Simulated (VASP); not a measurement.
Be2Ga, 3 atoms in the cell. The cell holds a sheet with vacuum, 3 atoms: a = 3.899 Å, b = 3.899 Å, c = 25.249 Å, α = 90.00°, β = 90.00°, γ = 120.00°. The cell was built by a generator and needn't be a form met in nature. The cell isn't the ideal one: species swapped into a sheet of the SiNi2 type.

* Program: VASP 6.6.1
* Task: single point
* Functional: PBE
* Potentials or basis: VASP PAW PBE potentials, release 64 (Be, Ga_d)
* Cutoff: 520 eV
* k mesh: 6 × 6 × 1
* Occupations: gaussian, width 0.1 eV
* Spin: no spin polarisation
* Dipole correction: yes
* Further INCAR settings: ALGO = Fast; EDIFF = 1e-06; NBANDS = 16

Potentials or basis: VASP PAW PBE potentials, release 64 (Be, Ga_d).

Launch:

```console
$ cat potpaw_PBE.64/Be/POTCAR potpaw_PBE.64/Ga_d/POTCAR > POTCAR
$ mpirun -np 1 vasp_std > vasp.out
```

Hardware: 1 thread of AMD EPYC 9R45 (Zen 5) (shared host).

**Question.** How long does it take, and how much memory?

**Answer.** It took 48 s on 1 thread of AMD EPYC 9R45 (Zen 5), with other jobs on the host, peak memory 0.36 GiB. Counts: scf iterations 22, k points 7.
